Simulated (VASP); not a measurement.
These are PBE GGA, VASP's PBE PAW potentials (set 64) (plane waves; VASP) values and carry that method's errors.

The input files of a VASP run:

### INCAR
```
SYSTEM = Ga35CN35
PREC = Normal; ENCUT = 400; LREAL = Auto
LASPH = T; ISYM = 0; NELECT = 285.0
EDIFF = 1E-5; NELM = 100; NELMIN = 4
ALGO = Fast; LMAXMIX = 4
ISMEAR = 0; SIGMA = 0.05
GGA = PE
ISPIN = 2; MAGMOM = 71*0.0423; NUPDOWN = 3
IBRION = 2; NSW = 70; ISIF = 2
EDIFFG = -0.03
LWAVE = T; LCHARG = F; LORBIT = 10
```

### KPOINTS
```
Automatic mesh
0
Gamma
1 1 1
0 0 0
```

POSCAR:
```
Ga35CN35
1
    4.8683178927    -8.4321738171     0.0000000000
    4.8683178927     8.4321738171     0.0000000000
    0.0000000000     0.0000000000    10.5562839806
Ga N C
35 35 1
Direct
  0.2273410000   0.1142020000   0.2530950000
  0.1111110000   0.2222220000   0.0000000000
  0.2219350000   0.1117750000   0.7514000000
  0.1143040000   0.2292750000   0.4991640000
  0.2222220000   0.4444440000   0.2500000000
  0.1111110000   0.5555560000   0.0000000000
  0.2222220000   0.4444440000   0.7500000000
  0.1111110000   0.5555560000   0.5000000000
  0.2222220000   0.7777780000   0.2500000000
  0.1111110000   0.8888890000   0.0000000000
  0.2222220000   0.7777780000   0.7500000000
  0.1111110000   0.8888890000   0.5000000000
  0.5528000000   0.1046470000   0.2540920000
  0.4444440000   0.2222220000   0.0000000000
  0.5566480000   0.1102890000   0.7515420000
  0.5582510000   0.4415480000   0.2482220000
  0.4444440000   0.5555560000   0.0000000000
  0.5603640000   0.4453840000   0.7527290000
  0.4483370000   0.5539200000   0.5005900000
  0.5555560000   0.7777780000   0.2500000000
  0.4444440000   0.8888890000   0.0000000000
  0.5555560000   0.7777780000   0.7500000000
  0.4444440000   0.8888890000   0.5000000000
  0.8888890000   0.1111110000   0.2500000000
  0.7777780000   0.2222220000   0.0000000000
  0.8888890000   0.1111110000   0.7500000000
  0.7779430000   0.2276260000   0.4954370000
  0.8888890000   0.4444440000   0.2500000000
  0.7777780000   0.5555560000   0.0000000000
  0.8888890000   0.4444440000   0.7500000000
  0.7795070000   0.5622960000   0.4975110000
  0.8888890000   0.7777780000   0.2500000000
  0.7777780000   0.8888890000   0.0000000000
  0.8888890000   0.7777780000   0.7500000000
  0.7777780000   0.8888890000   0.5000000000
  0.2230240000   0.1109330000   0.4369140000
  0.1111110000   0.2222220000   0.1885000000
  0.2222220000   0.1111110000   0.9385000000
  0.1111110000   0.2222220000   0.6885000000
  0.2222220000   0.4444440000   0.4385000000
  0.1111110000   0.5555560000   0.1885000000
  0.2222220000   0.4444440000   0.9385000000
  0.1111110000   0.5555560000   0.6885000000
  0.2222220000   0.7777780000   0.4385000000
  0.1111110000   0.8888890000   0.1885000000
  0.2222220000   0.7777780000   0.9385000000
  0.1111110000   0.8888890000   0.6885000000
  0.5511450000   0.1084890000   0.4361070000
  0.4444440000   0.2222220000   0.1885000000
  0.5555560000   0.1111110000   0.9385000000
  0.4391730000   0.2194900000   0.6856530000
  0.4444440000   0.5555560000   0.1885000000
  0.5555560000   0.4444440000   0.9385000000
  0.4444440000   0.5555560000   0.6885000000
  0.5555560000   0.7777780000   0.4385000000
  0.4444440000   0.8888890000   0.1885000000
  0.5555560000   0.7777780000   0.9385000000
  0.4444440000   0.8888890000   0.6885000000
  0.8888890000   0.1111110000   0.4385000000
  0.7777780000   0.2222220000   0.1885000000
  0.8888890000   0.1111110000   0.9385000000
  0.7777780000   0.2222220000   0.6885000000
  0.8888890000   0.4444440000   0.4385000000
  0.7777780000   0.5555560000   0.1885000000
  0.8888890000   0.4444440000   0.9385000000
  0.7777780000   0.5555560000   0.6885000000
  0.8888890000   0.7777780000   0.4385000000
  0.7777780000   0.8888890000   0.1885000000
  0.8888890000   0.7777780000   0.9385000000
  0.7777780000   0.8888890000   0.6885000000
  0.5521950000   0.4450430000   0.4363450000
```

POTCAR, in this order: Ga N C (PBE.64 set). Program: vasp_gam.

The resulting files:

OSZICAR:
```
...
RMM:   4    -0.418672328209E+03    0.33893E-03   -0.50553E-03   765   0.140E-01    0.147E-01
RMM:   5    -0.418672013745E+03    0.31446E-03   -0.18629E-03   720   0.898E-02    0.722E-02
RMM:   6    -0.418672012023E+03    0.17216E-05   -0.71681E-04   738   0.501E-02    0.506E-02
RMM:   7    -0.418672018837E+03   -0.68143E-05   -0.12968E-04   706   0.228E-02    0.230E-02
RMM:   8    -0.418672021261E+03   -0.24233E-05   -0.56275E-05   567   0.130E-02
   8 F= -.41867202E+03 E0= -.41867202E+03  d E =-.270623E-01  mag=     3.0000
       N       E                     dE             d eps       ncg     rms          rms(c)
DAV:   1    -0.418671978770E+03    0.40067E-04   -0.42071E-01   768   0.155E+00    0.140E-01
RMM:   2    -0.418672489262E+03   -0.51049E-03   -0.66356E-03   720   0.173E-01    0.635E-02
RMM:   3    -0.418672660242E+03   -0.17098E-03   -0.96847E-04   756   0.683E-02    0.438E-02
RMM:   4    -0.418672650638E+03    0.96038E-05   -0.19617E-04   748   0.269E-02    0.295E-02
RMM:   5    -0.418672640351E+03    0.10287E-04   -0.57146E-05   628   0.162E-02    0.144E-02
RMM:   6    -0.418672640832E+03   -0.48059E-06   -0.26996E-05   478   0.956E-03
   9 F= -.41867264E+03 E0= -.41867264E+03  d E =-.276819E-01  mag=     3.0000
       N       E                     dE             d eps       ncg     rms          rms(c)
DAV:   1    -0.418677415051E+03   -0.47747E-02   -0.37542E+00   720   0.479E+00    0.384E-01
RMM:   2    -0.418681883295E+03   -0.44682E-02   -0.60126E-02   720   0.536E-01    0.178E-01
RMM:   3    -0.418683075224E+03   -0.11919E-02   -0.93483E-03   765   0.210E-01    0.129E-01
RMM:   4    -0.418682961149E+03    0.11408E-03   -0.18613E-03   773   0.848E-02    0.830E-02
RMM:   5    -0.418682857857E+03    0.10329E-03   -0.66255E-04   720   0.546E-02    0.310E-02
RMM:   6    -0.418682865843E+03   -0.79864E-05   -0.17288E-04   734   0.268E-02    0.210E-02
RMM:   7    -0.418682867294E+03   -0.14508E-05   -0.34040E-05   491   0.115E-02
  10 F= -.41868287E+03 E0= -.41868287E+03  d E =-.102265E-01  mag=     3.0000
       N       E                     dE             d eps       ncg     rms          rms(c)
DAV:   1    -0.418682899001E+03   -0.33158E-04   -0.36142E-02   848   0.470E-01    0.415E-02
RMM:   2    -0.418682945309E+03   -0.46308E-04   -0.62578E-04   720   0.551E-02    0.198E-02
RMM:   3    -0.418682959313E+03   -0.14004E-04   -0.98918E-05   636   0.217E-02    0.146E-02
RMM:   4    -0.418682958088E+03    0.12246E-05   -0.19376E-05   456   0.899E-03
  11 F= -.41868296E+03 E0= -.41868296E+03  d E =-.103173E-01  mag=     3.0000
       N       E                     dE             d eps       ncg     rms          rms(c)
DAV:   1    -0.418684537256E+03   -0.15779E-02   -0.13552E+00   728   0.290E+00    0.223E-01
RMM:   2    -0.418686360643E+03   -0.18234E-02   -0.23431E-02   720   0.333E-01    0.105E-01
RMM:   3    -0.418686791270E+03   -0.43063E-03   -0.39837E-03   779   0.131E-01    0.760E-02
RMM:   4    -0.418686721678E+03    0.69592E-04   -0.55373E-04   732   0.522E-02    0.477E-02
RMM:   5    -0.418686705944E+03    0.15733E-04   -0.29919E-04   722   0.362E-02    0.193E-02
RMM:   6    -0.418686711474E+03   -0.55293E-05   -0.76206E-05   609   0.168E-02
  12 F= -.41868671E+03 E0= -.41868671E+03  d E =-.375339E-02  mag=     3.0000
       N       E                     dE             d eps       ncg     rms          rms(c)
DAV:   1    -0.418686711082E+03   -0.51376E-05   -0.77923E-04   800   0.701E-02    0.111E-02
RMM:   2    -0.418686713487E+03   -0.24055E-05   -0.29142E-05   484   0.118E-02    0.706E-03
RMM:   3    -0.418686713847E+03   -0.35958E-06   -0.48708E-06   433   0.486E-03    0.443E-03
RMM:   4    -0.418686714004E+03   -0.15746E-06   -0.11556E-06   322   0.235E-03
  13 F= -.41868671E+03 E0= -.41868671E+03  d E =-.375592E-02  mag=     3.0000
       N       E                     dE             d eps       ncg     rms          rms(c)
DAV:   1    -0.418687545046E+03   -0.83120E-03   -0.56982E-01   728   0.188E+00    0.143E-01
RMM:   2    -0.418688302719E+03   -0.75767E-03   -0.93706E-03   720   0.212E-01    0.650E-02
RMM:   3    -0.418688506168E+03   -0.20345E-03   -0.16124E-03   775   0.843E-02    0.474E-02
RMM:   4    -0.418688478961E+03    0.27208E-04   -0.23177E-04   739   0.333E-02    0.297E-02
RMM:   5    -0.418688468327E+03    0.10634E-04   -0.10200E-04   698   0.216E-02    0.116E-02
RMM:   6    -0.418688471835E+03   -0.35086E-05   -0.27254E-05   480   0.103E-02
  14 F= -.41868847E+03 E0= -.41868847E+03  d E =-.175783E-02  mag=     3.0000
       N       E                     dE             d eps       ncg     rms          rms(c)
DAV:   1    -0.418688492014E+03   -0.23687E-04   -0.41885E-02   784   0.510E-01    0.394E-02
RMM:   2    -0.418688551525E+03   -0.59511E-04   -0.70836E-04   720   0.584E-02    0.180E-02
RMM:   3    -0.418688567999E+03   -0.16475E-04   -0.12847E-04   662   0.234E-02    0.137E-02
RMM:   4    -0.418688566505E+03    0.14949E-05   -0.16726E-05   451   0.900E-03
  15 F= -.41868857E+03 E0= -.41868857E+03  d E =-.185250E-02  mag=     3.0000
       N       E                     dE             d eps       ncg     rms          rms(c)
DAV:   1    -0.418688878387E+03   -0.31039E-03   -0.44731E-01   728   0.166E+00    0.131E-01
RMM:   2    -0.418689512825E+03   -0.63444E-03   -0.73791E-03   720   0.190E-01    0.609E-02
RMM:   3    -0.418689678450E+03   -0.16562E-03   -0.13758E-03   794   0.755E-02    0.440E-02
RMM:   4    -0.418689663393E+03    0.15057E-04   -0.17616E-04   738   0.289E-02    0.272E-02
RMM:   5    -0.418689652750E+03    0.10642E-04   -0.92184E-05   693   0.203E-02    0.133E-02
RMM:   6    -0.418689653208E+03   -0.45769E-06   -0.17586E-05   449   0.910E-03
  16 F= -.41868965E+03 E0= -.41868965E+03  d E =-.108670E-02  mag=     3.0000
       N       E                     dE             d eps       ncg     rms          rms(c)
DAV:   1    -0.418689654706E+03   -0.19557E-05   -0.70391E-03   824   0.209E-01    0.173E-02
RMM:   2    -0.418689666660E+03   -0.11954E-04   -0.13158E-04   717   0.253E-02    0.856E-03
RMM:   3    -0.418689669514E+03   -0.28536E-05   -0.23375E-05   476   0.102E-02    0.624E-03
RMM:   4    -0.418689669424E+03    0.89396E-07   -0.40213E-06   418   0.425E-03
  17 F= -.41868967E+03 E0= -.41868967E+03  d E =-.110292E-02  mag=     3.0000
       N       E                     dE             d eps       ncg     rms          rms(c)
DAV:   1    -0.418689780238E+03   -0.11072E-03   -0.34596E-01   728   0.145E+00    0.116E-01
RMM:   2    -0.418690282715E+03   -0.50248E-03   -0.57018E-03   720   0.167E-01    0.531E-02
RMM:   3    -0.418690411089E+03   -0.12837E-03   -0.10727E-03   799   0.659E-02    0.393E-02
RMM:   4    -0.418690400026E+03    0.11063E-04   -0.13593E-04   717   0.252E-02    0.241E-02
RMM:   5    -0.418690391393E+03    0.86330E-05   -0.71934E-05   668   0.178E-02
  18 F= -.41869039E+03 E0= -.41869039E+03  d E =-.721969E-03  mag=     3.0000
       N       E                     dE             d eps       ncg     rms          rms(c)
DAV:   1    -0.418690389879E+03    0.10147E-04   -0.73731E-04   848   0.666E-02    0.907E-03
RMM:   2    -0.418690391369E+03   -0.14897E-05   -0.22458E-05   456   0.104E-02    0.457E-03
RMM:   3    -0.418690391819E+03   -0.45043E-06   -0.44520E-06   401   0.443E-03    0.329E-03
RMM:   4    -0.418690391876E+03   -0.56469E-07   -0.89680E-07   234   0.198E-03
  19 F= -.41869039E+03 E0= -.41869039E+03  d E =-.722451E-03  mag=     3.0000
       N       E                     dE             d eps       ncg     rms          rms(c)
DAV:   1    -0.418690320177E+03    0.71643E-04   -0.22389E-01   720   0.117E+00    0.935E-02
RMM:   2    -0.418690666196E+03   -0.34602E-03   -0.37490E-03   720   0.135E-01    0.422E-02
RMM:   3    -0.418690742646E+03   -0.76450E-04   -0.68359E-04   790   0.527E-02    0.304E-02
RMM:   4    -0.418690736146E+03    0.64999E-05   -0.83687E-05   646   0.204E-02
  20 F= -.41869074E+03 E0= -.41869074E+03  d E =-.344270E-03  mag=     3.0000
```

File OUTCAR:
```
------------------------ aborting loop because EDIFF is reached ----------------------------------------
  FORCE on cell =-STRESS in cart. coord.  units (eV):
  Direction    XX          YY          ZZ          XY          YZ          ZX
  --------------------------------------------------------------------------------------
  Total        1.8785493      3.3386537     -5.2602737     -1.0163427      0.4634206      0.7886270
  in kB        3.4727509      6.1719503     -9.7243231     -1.8788461      0.8566953      1.4578830
  external PRESSURE =      -0.0265406 kB  Pullay stress =       0.0000000 kB
  volume of cell :      866.68
      direct lattice vectors                 reciprocal lattice vectors
     4.868317893 -8.432173817  0.000000000     0.102704879 -0.059296690  0.000000000
     4.868317893  8.432173817  0.000000000     0.102704879  0.059296690  0.000000000
     0.000000000  0.000000000 10.556283981     0.000000000  0.000000000  0.094730305
  FREE ENERGIE OF THE ION-ELECTRON SYSTEM (eV)
  ---------------------------------------------------
  free  energy   TOTEN  =      -418.6907361464 eV

  energy  without entropy=     -418.6907361449  energy(sigma->0) =     -418.69073615

 total charge

# of ion       s       p       d       tot
------------------------------------------
    1        0.992   1.362   0.364   2.718
    2        0.993   1.363   0.364   2.720
    3        0.992   1.380   0.371   2.744
    4        0.998   1.382   0.370   2.749
    5        0.990   1.349   0.358   2.697
    6        0.991   1.357   0.362   2.710
    7        0.993   1.368   0.367   2.728
    8        0.997   1.378   0.372   2.747
    9        0.991   1.354   0.360   2.705
   10        0.993   1.362   0.363   2.718
   11        0.991   1.359   0.363   2.713
   12        0.999   1.384   0.371   2.753
   13        0.992   1.362   0.364   2.718
   14        0.988   1.350   0.362   2.700
   15        0.992   1.380   0.371   2.743
   16        1.022   1.376   0.338   2.736
   17        0.994   1.362   0.364   2.720
   18        0.989   1.370   0.370   2.728
   19        1.029   1.399   0.344   2.772
   20        0.988   1.341   0.354   2.683
   21        0.993   1.362   0.363   2.718
   22        0.992   1.365   0.366   2.724
   23        0.999   1.384   0.371   2.754
   24        0.988   1.343   0.356   2.687
   25        0.993   1.362   0.364   2.719
   26        0.992   1.359   0.363   2.714
   27        0.997   1.381   0.369   2.748
   28        0.990   1.349   0.357   2.696
   29        0.994   1.363   0.364   2.721
   30        0.993   1.369   0.367   2.728
   31        1.029   1.399   0.344   2.772
   32        0.988   1.341   0.355   2.683
   33        0.990   1.351   0.359   2.700
   34        0.992   1.365   0.366   2.723
   35        0.987   1.338   0.352   2.676
   36        1.256   2.366   0.000   3.623
   37        1.231   2.452   0.000   3.683
   38        1.234   2.451   0.000   3.684
   39        1.229   2.458   0.000   3.688
   40        1.230   2.462   0.000   3.692
   41        1.230   2.455   0.000   3.685
   42        1.230   2.458   0.000   3.688
   43        1.230   2.456   0.000   3.686
   44        1.230   2.459   0.000   3.688
   45        1.232   2.452   0.000   3.684
   46        1.230   2.456   0.000   3.686
   47        1.229   2.459   0.000   3.689
   48        1.256   2.367   0.000   3.623
   49        1.232   2.452   0.000   3.684
   50        1.234   2.451   0.000   3.685
   51        1.252   2.378   0.000   3.629
   52        1.233   2.449   0.000   3.683
   53        1.234   2.449   0.000   3.682
   54        1.231   2.462   0.000   3.692
   55        1.241   2.430   0.000   3.670
   56        1.232   2.452   0.000   3.684
   57        1.230   2.457   0.000   3.687
   58        1.229   2.459   0.000   3.688
   59        1.240   2.433   0.000   3.673
   60        1.231   2.452   0.000   3.683
   61        1.230   2.456   0.000   3.686
   62        1.229   2.458   0.000   3.687
   63        1.230   2.461   0.000   3.691
   64        1.233   2.449   0.000   3.683
   65        1.230   2.458   0.000   3.688
   66        1.231   2.462   0.000   3.692
   67        1.241   2.430   0.000   3.670
   68        1.230   2.452   0.000   3.681
   69        1.230   2.457   0.000   3.687
   70        1.230   2.454   0.000   3.684
   71        0.866   1.470   0.000   2.336
--------------------------------------------------
tot         78.875 134.851  12.667 226.393

 magnetization (x)

# of ion       s       p       d       tot
------------------------------------------
    1       -0.004  -0.006   0.009  -0.001
    2       -0.001   0.001   0.002   0.002
    3       -0.004  -0.007   0.008  -0.002
    4       -0.005  -0.005   0.010  -0.000
    5       -0.000  -0.000   0.001   0.001
    6        0.000  -0.000   0.000   0.000
    7       -0.000  -0.000   0.001   0.000
    8       -0.001   0.000   0.002   0.001
    9       -0.000  -0.000   0.001   0.000
   10       -0.000   0.001   0.002   0.002
...
```
(Selected blocks of OUTCAR.)

File CONTCAR:
```
Ga35CN35
   1.00000000000000
     4.8683178927000004   -8.4321738171000007    0.0000000000000000
     4.8683178927000004    8.4321738171000007    0.0000000000000000
     0.0000000000000000    0.0000000000000000   10.5562839805999999
  Ga              N               C
    35    35     1
Direct
     0.2236989928459322    0.1117819508603748    0.2495043526045705
     0.1108238444065553    0.2223287467709511    0.9998342160993503
     0.2215960878685350    0.1118569586409433    0.7483161224798244
     0.1132269523595048    0.2240221424940821    0.4998151605886325
     0.2230980502153216    0.4448580167027150    0.2502689451931572
     0.1112692739049217    0.5557499944715297    0.0008471981227189
     0.2219984685580611    0.4451431417024153    0.7506314562126358
     0.1117793479872184    0.5567597182467298    0.4997905436500966
     0.2226314063044478    0.7784056759421013    0.2499055950095218
     0.1110879599604991    0.8889450917722799    0.0000386447882288
     0.2227990743253741    0.7788884347470195    0.7499312865922200
     0.1133795457350098    0.8906338207094008    0.5000152735054340
     0.5548862155259187    0.1116915171578788    0.2495231662017987
     0.4445640352497071    0.2223155891632568    0.9959907637737465
     0.5567962616713236    0.1116636787373553    0.7483639567683117
     0.5535608140386952    0.4402890620408109    0.2506161363572612
     0.4445203720214940    0.5559858060523961    0.9992920940835720
     0.5576311829658163    0.4484523306948062    0.7471912529271544
     0.4417258220653940    0.5509738440647493    0.5019859428479923
     0.5545993503473660    0.7760237511125905    0.2511034416301589
     0.4446357756615468    0.8889188809045796    0.0000017672957996
     0.5557742767642468    0.7792272715054329    0.7499889037963519
     0.4441234705980692    0.8905499562284589    0.4999230242590856
     0.8891123121777844    0.1115045620551866    0.2507507368662072
     0.7781961574902683    0.2223416121447187    0.9997755943892688
     0.8890717461192414    0.1115366264605670    0.7492669198551984
     0.7774252374095107    0.2240533511197340    0.4999156216786779
     0.8884361736382901    0.4447864111432571    0.2502877616890490
     0.7782006247052402    0.5559654603487457    0.9993559400869314
     0.8898267717141320    0.4451886001287531    0.7506573677373612
     0.7761671698019286    0.5511011593148303    0.5020264228098615
     0.8883077147377467    0.7761712086664238    0.2510593289129129
     0.7779754803286276    0.8891004732438497    0.0009384904987470
     0.8903599359177283    0.7793867601541682    0.7499571667322730
     0.7773698185895619    0.8878040861194975    0.4989780625019460
     0.2034034894859829    0.1022715773445473    0.4326962493935092
     0.1111088751605102    0.2228335209108552    0.1875109099897972
     0.2204401283192103    0.1104045181122490    0.9382488554042184
     0.1108548815674075    0.2235083631315676    0.6882585266152693
     0.2198548982892184    0.4450092324980307    0.4385121969209393
     0.1112927638605257    0.5558331433230513    0.1887634411164789
     0.2216440282206729    0.4444478213149317    0.9385818315910767
     0.1116885906552836    0.5567040830947650    0.6885845777980815
     0.2226605630637068    0.7784154009289662    0.4383753226291305
     0.1104995944943887    0.8880248753551093    0.1876559681275182
     0.2223236450721536    0.7778159791841945    0.9381718027713569
     0.1118600358487728    0.8896611563242874    0.6882917690256750
     0.5655352658502244    0.1021618575306632    0.4326970367104791
     0.4431565255925326    0.2194103309440546    0.1834496114981521
     0.5567523496223024    0.1103862222808008    0.9382675498202911
     0.4454038143833972    0.2241898076145352    0.7099642022405442
     0.4438780467157781    0.5551834824933716    0.1861007234972298
     0.5566221062090803    0.4463976327207227    0.9378569459193468
     0.4431197113559158    0.5578633974147036    0.6910748788738409
     0.5540813429198811    0.7766014040238484    0.4393424736674270
     0.4443066949489710    0.8878850945096205    0.1876242912422831
     0.5562774791667768    0.7786817416284376    0.9383491543206607
     0.4445002357191356    0.8894964311935476    0.6883108152967721
     0.8889773839662612    0.1113056857887579    0.4389363742273902
     0.7785380637255250    0.2227986010397204    0.1875241862816547
     0.8888878083670496    0.1109786123512313    0.9378679538639908
     0.7791806228342421    0.2235079770450063    0.6883461628536566
     0.8919304188252770    0.4450228252846387    0.4385005563335644
     0.7781603508455390    0.5553347692058151    0.1861303591160820
     0.8896586388004445    0.4445325141352586    0.9385745073384549
     0.7815565428552247    0.5580115670583659    0.6910469744842616
     0.8895083569179517    0.7767408800240323    0.4392846742206032
     0.7776850943463699    0.8886296048565110    0.1893765008718485
     0.8892508912836736    0.7786558722000728    0.9383526435951055
     0.7780374443073023    0.8893621607364177    0.6879873288820411
     0.5596735923922813    0.4524451647747087    0.4363349849151512
```

At this cut-off the stress carries a Pulay error, which pulls relaxed volumes low. The cell is charged, with a uniform compensating background. The supercell is sampled at Γ alone, which is coarse: total energies, pressure and levels can be off, energies of defects by several tenths of an eV.

The cell is a supercell with a defect, built from GaN (wurtzite): C_N-vac_Ga, charge -1. NUPDOWN holds the total moment at 3 μB. The highest filled spin-up level (3.26 eV) ends above the lowest empty spin-down level (3.09 eV), so this is a constrained high-spin state, and a state with a moment of 1 μB may lie lower.
